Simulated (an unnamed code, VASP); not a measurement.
## PdSeSF in VASP and in the unnamed code

```xyz
4
Lattice="3.5950 0.0000 0.0000 -1.7975 3.1134 0.0000 0.0000 0.0000 18.0966" Properties=species:S:1:pos:R:3 pbc="T T T"
Pd    0.0000    0.0000    5.3684
S     0.0000    2.0756    6.5966
Se    1.7975    1.0378    4.0000
F    -0.8987    3.6323    7.8028
```

Alike in both runs: functional PBE; dispersion D3(BJ); k mesh 9 × 9 × 1; occupations gaussian, width 0.05 eV; collinear spin.

The unnamed code relaxed the structure, and its values are those at the end. VASP's run is a single point on that final structure, the one shown.

|  | VASP | unnamed code |
| --- | --- | --- |
| version | VASP 6.6.1 | unnamed code |
| potentials or method | VASP PAW PBE potentials, release 64 (Pd, S, Se, F) | scalar-relativistic, plane waves, PAW |
| plane-wave cutoff (eV) | 520 | 420 |
| valence electrons in the cell | 29 | 47 |

The unnamed code gave:

- gap on the k mesh at the Fermi level (eV): none
- rms of the force components (eV/Å): 0.182
- net moment per atom (μB): 0.00
- work function, face that differs most (eV): 7.94

Problem. Which values does VASP return?

Solution. gap on the k mesh at the Fermi level (eV): none; rms of the force components (eV/Å): 0.184; net moment per atom (μB): 0.00; work function, face that differs most (eV): 7.96.

A gap of «none» marks a metal or a gap that the smearing closes. The two sets of potentials don't hold the same shells in valence. The unnamed code warned: «seeded_moment_not_kept».

Cost of the runs:

|  | VASP | unnamed code |
| --- | --- | --- |
| wall time | not given | 180 s |
| run on | 1 core | 1 thread |
| processor | Intel Xeon Platinum 8488C (Sapphire Rapids) | Intel Xeon Platinum 8488C (Sapphire Rapids) |
| launch command | `mpirun -np 1 vasp_std > vasp.out` | `dft run input.yaml --threads 1 --pin off --max-ram 3072MiB --backend cpu --events-out ev --progress --plain --runs-dir out` |

Each run was timed once on a shared host, so it is rough. The unnamed code's time covers its whole relaxation, of 6 steps. The unnamed code was a development build.
